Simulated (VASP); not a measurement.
# Sc2NF2 in VASP: further runs

Sc2NF2 is run at these levels: LDA; tasks: single point.

Program: VASP 6.6.1. These are calculated values, not measurements. Logs are shortened: lines on timing, memory, paths and dates and some standing lists are left out, and cuts for length are marked.

## (1) The cell of the first run

The cell holds a sheet with vacuum, 5 atoms: a = 3.120 Å, b = 3.120 Å, c = 33.200 Å, α = 90.00°, β = 90.00°, γ = 120.00°.

## (2) Single point, LDA

INCAR reads:

```
SYSTEM = Sc2NF2
PREC = Accurate
ENCUT = 520
EDIFF = 1E-6
ISMEAR = 1
SIGMA = 0.15
LREAL = .FALSE.
LASPH = .TRUE.
NELM = 60
ALGO = Normal
ISIF = 2
LWAVE = .FALSE.
LCHARG = .FALSE.
LDIPOL = .TRUE.
IDIPOL = 3
DIPOL = 0.5 0.5 0.301
NBANDS = 28
```

KPOINTS reads:

```
regular mesh
0
G
  18 18 1
  0 0 0
```

POSCAR reads:

```
Sc2NF2
1.0
    3.1204070706      0.0000000000      0.0000000000
   -1.5602035353      2.7023517933      0.0000000000
    0.0000000000      0.0000000000     33.2000000000
N Sc F
1 2 2
Direct
    0.0000000000      0.0000000000      0.3012048193
    0.3333333333      0.6666666667      0.3376102695
    0.6666666667      0.3333333333      0.2647993690
    0.6666666667      0.3333333333      0.3725874263
    0.3333333333      0.6666666667      0.2298222123
```

Potentials or basis: VASP PAW LDA potentials, release 64 (N, Sc_sv, F).

Command:

```
> cat potpaw_LDA.64/N/POTCAR potpaw_LDA.64/Sc_sv/POTCAR potpaw_LDA.64/F/POTCAR > POTCAR
> mpirun -np 1 vasp_std > vasp.out
```

OUTCAR:

```text
SYSTEM = Sc2NF2
   PREC = Accurate
   ENCUT = 520
   EDIFF = 1E-6
   ISMEAR = 1
   LREAL = .FALSE.
   LASPH = .TRUE.
   NELM = 60
   ISIF = 2

 ion  position               nearest neighbor table
   1  0.000  0.000  0.301-   2 2.17   2 2.17   2 2.17   3 2.17   3 2.17   3 2.17
   2  0.333  0.667  0.338-   4 2.14   4 2.14   4 2.14   1 2.17   1 2.17   1 2.17   3 3.01   3 3.01
                             3 3.01
   3  0.667  0.333  0.265-   5 2.14   5 2.14   5 2.14   1 2.17   1 2.17   1 2.17   2 3.01   2 3.01
                             2 3.01
   4  0.667  0.333  0.373-   2 2.14   2 2.14   2 2.14
   5  0.333  0.667  0.230-   3 2.14   3 2.14   3 2.14

  LATTYP: Found a hexagonal cell.
 ALAT       =     3.1204070706
 C/A-ratio  =    10.6396374732

  Lattice vectors:

 A1 = (   3.1204070706,   0.0000000000,   0.0000000000)
 A2 = (  -1.5602035353,   2.7023517933,   0.0000000000)
 A3 = (   0.0000000000,   0.0000000000,  33.2000000000)

Analysis of symmetry for initial positions (statically):
=====================================================================
 Subroutine PRICEL returns:
 Original cell was already a primitive cell.

 Routine SETGRP: Setting up the symmetry group for a
 hexagonal supercell.

 Subroutine GETGRP returns: Found 12 space group operations
 (whereof  6 operations were pure point group operations)
 out of a pool of 24 trial point group operations.

The static configuration has the point symmetry C_3v.
 The point group associated with its full space group is D_3d.

Analysis of symmetry for dynamics (positions and initial velocities):
=====================================================================
 Subroutine PRICEL returns:
 Original cell was already a primitive cell.

 Routine SETGRP: Setting up the symmetry group for a
 hexagonal supercell.

 Subroutine GETGRP returns: Found 12 space group operations
 (whereof  6 operations were pure point group operations)
 out of a pool of 24 trial point group operations.

The dynamic configuration has the point symmetry C_3v.
 The point group associated with its full space group is D_3d.

 Subroutine INISYM returns: Found 12 space group operations
 (whereof  6 operations are pure point group operations),
 and found     1 'primitive' translations

----------------------------------------------------------------------------------------

                                     Primitive cell

  volume of cell :     279.9569

  direct lattice vectors                    reciprocal lattice vectors
     3.120407071  0.000000000  0.000000000     0.320471008  0.185024023  0.000000000
    -1.560203535  2.702351793  0.000000000     0.000000000  0.370048046  0.000000000
     0.000000000  0.000000000 33.200000000     0.000000000  0.000000000  0.030120482

  length of vectors
     3.120407071  3.120407071 33.200000000     0.370048046  0.370048046  0.030120482

  position of ions in fractional coordinates (direct lattice)
     0.000000000  0.000000000  0.301204819
     0.333333333  0.666666667  0.337610269
     0.666666667  0.333333333  0.264799369
     0.666666667  0.333333333  0.372587426
     0.333333333  0.666666667  0.229822212

  ion indices of the primitive-cell ions
   primitive index   ion index
                 1           1
                 2           2
                 3           3
                 4           4
                 5           5

----------------------------------------------------------------------------------------

 KPOINTS: regular mesh

Automatic generation of k-mesh.
 Grid dimensions read from file:
 generate k-points for:   18   18    1

 Generating k-lattice:

  Cartesian coordinates                     Fractional coordinates (reciprocal lattice)
     0.017803945  0.010279112  0.000000000     0.055555556  0.000000000  0.000000000
     0.000000000  0.020558225  0.000000000     0.000000000  0.055555556  0.000000000
     0.000000000  0.000000000  0.030120482     0.000000000  0.000000000  1.000000000

  Length of vectors
     0.020558225  0.020558225  0.030120482

  Shift w.r.t. Gamma in fractional coordinates (k-lattice)
     0.000000000  0.000000000  0.000000000

 Subroutine IBZKPT returns following result:
 ===========================================

 Found     37 irreducible k-points:

 Following reciprocal coordinates:
            Coordinates               Weight
  0.000000  0.000000  0.000000      1.000000
  0.055556  0.000000  0.000000      6.000000
  0.111111  0.000000  0.000000      6.000000
  0.166667 -0.000000  0.000000      6.000000
  0.222222  0.000000  0.000000      6.000000
  0.277778  0.000000  0.000000      6.000000
[... 16 lines left out ...]
  0.333333  0.111111  0.000000     12.000000
  0.388889  0.111111  0.000000     12.000000
 [... further k-points ...]
   k-points           NKPTS =     37   k-points in BZ     NKDIM =     37   number of bands    NBANDS=     28
   number of dos      NEDOS =    301   number of ions     NIONS =      5
   total plane-waves  NPLWV = 144000
   dimension x,y,z NGX =    24 NGY =   24 NGZ =  250
   dimension x,y,z NGXF=    48 NGYF=   48 NGZF=  500
   ions per type =               1   2   2
   NGX,Y,Z   is equivalent  to a cutoff of  12.79, 12.79, 12.52 a.u.
   NGXF,Y,Z  is equivalent  to a cutoff of  25.57, 25.57, 25.04 a.u.
 SYSTEM =  Sc2NF2
   PREC   = accura    normal or accurate (medium, high low for compatibility)
   ISTART =      0    job   : 0-new  1-cont  2-samecut
   ICHARG =      2    charge: 1-file 2-atom 10-const
   ISPIN  =      1    spin polarized calculation?
   LNONCOLLINEAR =      F non collinear calculations
   LSORBIT =      F    spin-orbit coupling
   LASPH  =      T    aspherical Exc in radial PAW
   ENCUT  =  520.0 eV  38.22 Ry    6.18 a.u.   5.80  5.80 61.73*2*pi/ulx,y,z
   NELM   =     60;   NELMIN=  2; NELMDL= -5     # of ELM steps
   EDIFF  = 0.1E-05   stopping-criterion for ELM
   LREAL  =      F    real-space projection
   EDIFFG = 0.1E-04   stopping-criterion for IOM
   NSW    =      0    number of steps for IOM
   IBRION =     -1    ionic relax: 0-MD 1-quasi-New 2-CG
   NFREE  =      0    steps in history (QN), initial steepest desc. (CG)
   ISIF   =      2    stress and relaxation
   ISYM   =      2    0-nonsym 1-usesym 2-fastsym
   POTIM  = 0.5000    time-step for ionic-motion
   TEBEG  =    0.0;   TEEND  =   0.0 temperature during run
   PSTRESS=    0.0 pullay stress
   NELECT =      41.0000    total number of electrons
   NUPDOWN=      -1.0000    fix difference up-down
   EMIN   =  10.00;   EMAX   =-10.00  energy-range for DOS
   EFERMI =   0.00;   METHOD = LEGACY
   ISMEAR =     1;   SIGMA  =   0.15  broadening in eV -4-tet -1-fermi 0-gaus
   EFERMI_NEDOS =   21; number of points for ismear=-14 and -15
   IALGO  =     38    algorithm
   IMIX   =      4    mixing-type and parameters
     AMIX     =   0.40;   BMIX     =  1.00
     AMIX_MAG =   1.60;   BMIX_MAG =  1.00
  volume/ion in A,a.u.               =      55.99       377.85
  Fermi-wavevector in a.u.,A,eV,Ry     =   0.862924  1.630689 10.131405  0.744637
  Thomas-Fermi vector in A             =   1.980798
   LORBIT       =      0    0 simple, 1 ext, 2 COOP (PROOUT), +10 PAW based schemes
   GGA     = CA    functional components
   LHFCALC =     F    Hartree Fock is set to
   AEXX    =    0.0000 exact exchange contribution
   IVDW    =     0    specifies the selected vdW correction
   LEPSILON=     F    determine dielectric tensor
   LRPA    =     F    only Hartree local field effects (RPA)
 non-spin polarized calculation
 Methfessel and Paxton  Order N= 1 SIGMA  =   0.15
  energy-cutoff  :      520.00
  volume of cell :      279.96
 maximum number of plane-waves:      7594
 NGX is ok and might be reduce to    24
   NGX = 11   NGY = 11   NGZ =123

 dipolmoment           0.000000      0.000000     -0.000001 electrons x Angstroem

 number of electron      40.9999980 magnetization

 dipolmoment           0.000000      0.000000      0.000004 electrons x Angstroem

 Free energy of the ion-electron system (eV)
  ---------------------------------------------------
  ext. energy  EPLUGINS =         0.00000000
  ---------------------------------------------------
  free energy    TOTEN  =       -42.29015239 eV

  energy without entropy =      -42.28891391  energy(sigma->0) =      -42.28973957

 E-fermi :  -1.9984     XC(G=0):  -2.6691

 val. band max:       -2.0354588947   @ k =   0.2222   0.0000   0.0000
 cond. band min:      -1.9927756580   @ k =   0.2222   0.1111   0.0000
 fundamental gap:      0.0426832367
 Fermi energy:        -1.9983943166

 k-point     1 :       0.0000    0.0000    0.0000
  band No.  band energies     occupation
      1     -51.3237      2.00000
      2     -51.2281      2.00000
      3     -30.9371      2.00000
      4     -30.4719      2.00000
      5     -30.0726      2.00000
      6     -30.0726      2.00000
[... 20 lines left out ...]
     27       0.5659     -0.00000
     28       0.8764     -0.00000

 k-point     2 :       0.0556    0.0000    0.0000
  band No.  band energies     occupation
      1     -51.3203      2.00000
      2     -51.2259      2.00000
      3     -30.9239      2.00000
      4     -30.4819      2.00000
      5     -30.0857      2.00000
      6     -30.0794      2.00000
[... 20 lines left out ...]
     27       0.6574     -0.00000
     28       0.7854     -0.00000

 k-point     3 :       0.1111    0.0000    0.0000
  band No.  band energies     occupation
      1     -51.3102      2.00000
      2     -51.2197      2.00000
      3     -30.8856      2.00000
      4     -30.5169      2.00000
      5     -30.1603      2.00000
      6     -30.1038      2.00000
[... 616 lines left out ...]
      3     -31.0039      2.00000
      4     -30.8438      2.00000
      5     -30.4508      2.00000
      6     -30.3108      2.00000
[... 20 lines left out ...]
     27       1.6238      0.00000
     28       2.3088      0.00000

 k-point    24 :       0.3889    0.1111    0.0000
  band No.  band energies     occupation
      1     -51.1968      2.00000
      2     -51.1659      2.00000
      3     -31.0637      2.00000
      4     -30.8920      2.00000
      5     -30.3882      2.00000
      6     -30.3354      2.00000
[... 20 lines left out ...]
     27       1.7477      0.00000
     28       2.3579      0.00000

 [... further k-points ...]

------------------------ aborting loop because EDIFF is reached ----------------------------------------

 vacuum level on the upper side and lower side of the slab       (xc-potential included)        -0.007        -0.007

  FORCE on cell =-STRESS in cart. coord.  units (eV):
  Direction    XX          YY          ZZ          XY          YZ          ZX
  --------------------------------------------------------------------------------------
  -------------------------------------------------------------------------------------
  Total        0.4447981      0.4447981      0.3390812      0.0000000     -0.0000000      0.0000000
  in kB        2.5455537      2.5455537      1.9405422      0.0000000     -0.0000000      0.0000000
  external PRESSURE =       2.3438832 kB  Pullay stress =       0.0000000 kB

 VOLUME and BASIS-vectors are now :
 -----------------------------------------------------------------------------
  energy-cutoff  :      520.00
  volume of cell :      279.96
      direct lattice vectors                 reciprocal lattice vectors
     3.120407071  0.000000000  0.000000000     0.320471008  0.185024023  0.000000000
    -1.560203535  2.702351793  0.000000000     0.000000000  0.370048046  0.000000000
     0.000000000  0.000000000 33.200000000     0.000000000  0.000000000  0.030120482

 POSITION                                       TOTAL-FORCE (eV/Angst)
 -----------------------------------------------------------------------------------
      0.00000      0.00000     10.00000         0.000000     -0.000000     -0.000000
     -0.00000      1.80157     11.20866        -0.000000     -0.000000      0.034425
      1.56020      0.90078      8.79134         0.000000      0.000000     -0.034425
      1.56020      0.90078     12.36990        -0.000000      0.000000      0.079063
     -0.00000      1.80157      7.63010        -0.000000     -0.000000     -0.079063
 -----------------------------------------------------------------------------------
    total drift:                                0.000000      0.000000      0.000517

  FREE ENERGIE OF THE ION-ELECTRON SYSTEM (eV)
  ---------------------------------------------------
  free  energy   TOTEN  =       -42.2901523935 eV

  energy  without entropy=      -42.2889139110  energy(sigma->0) =      -42.28973957

 vacuum level on the upper side and lower side of the slab         2.030         2.030
```

Wall time 7.4 min (1 thread of Intel Xeon Platinum 8259CL at 2.50GHz (Skylake/Cascade Lake), shared host); peak memory 0.46 GiB.

What came out:

```yaml
Free_energy: -42.2902 eV
Largest_force: 0.079 eV/Å
Band_gap_on_the_k_mesh: zero (an odd number of electrons rules out a gap without spin polarisation)
```

Forces on the atoms (eV/Å):
```
N    0.000  0.000  0.000
Sc   0.000  0.000  0.034
Sc   0.000  0.000 -0.034
F    0.000  0.000  0.079
F    0.000  0.000 -0.079
```

Caveat: an odd number of electrons without spin polarisation forces a metal; a magnetic or distorted state may lie lower.

## (3) Single point, LDA

INCAR reads:

```
SYSTEM = Sc2NF2
ALGO = Normal ; DIPOL = 0.5 0.5 0.301
EDIFF = 1E-6 ; ENCUT = 520
IDIPOL = 3 ; ISIF = 2
ISMEAR = 1 ; LASPH = .True.
LCHARG = .False. ; LDIPOL = .True.
LREAL = .False. ; LWAVE = .False.
NBANDS = 28 ; NELM = 60
PREC = Accurate ; SIGMA = 0.15
```

KPOINTS reads:

```
k-points
0
Gamma
  18 18 1
  0 0 0
```

POSCAR reads:

```
Sc2NF2
1.0
    3.1201585127      0.0000000000      0.0000000000
   -1.5600792564      2.7021365358      0.0000000000
    0.0000000000      0.0000000000     33.2000000000
N Sc F
1 2 2
Direct
    0.0000000000      0.0000000000      0.3012048193
    0.3333333333      0.6666666667      0.3376209043
    0.6666666667      0.3333333333      0.2647887342
    0.6666666667      0.3333333333      0.3726043856
    0.3333333333      0.6666666667      0.2298052530
```

Potentials or basis: VASP PAW LDA potentials, release 64 (N, Sc_sv, F).

Command:

```
> cat potpaw_LDA.64/N/POTCAR potpaw_LDA.64/Sc_sv/POTCAR potpaw_LDA.64/F/POTCAR > POTCAR
> mpirun -np 1 vasp_std > vasp.out
```

Run time: 7.1 min. Hardware: 1 thread of Intel Xeon Platinum 8259CL at 2.50GHz (Skylake/Cascade Lake), shared host; peak memory 0.46 GiB.

The run converged. Its results:

| Property | Result |
| --- | --- |
| Free energy | -42.2902 eV |
| Largest force | 0.078 eV/Å |
| Band gap on the k mesh | zero (an odd number of electrons rules out a gap without spin polarisation) |

Forces on the atoms (eV/Å):
```
N    0.000  0.000  0.000
Sc   0.000  0.000  0.029
Sc   0.000  0.000 -0.029
F    0.000  0.000  0.078
F    0.000  0.000 -0.078
```

Levels at points of the mesh, in eV from the Fermi level:
```
           k point  band 18  band 19  band 20  band 21  band 22  band 23
(0.00, 0.00, 0.00)    -4.56    -3.57    -3.57     0.96     0.96     1.12
(0.50, 0.00, 0.00)    -5.26    -4.31    -3.91    -1.02     2.09     2.95
```

Caveat: an odd number of electrons without spin polarisation forces a metal; a magnetic or distorted state may lie lower.

The gap in the log of VASP goes by the Fermi energy; the results here count the filled bands.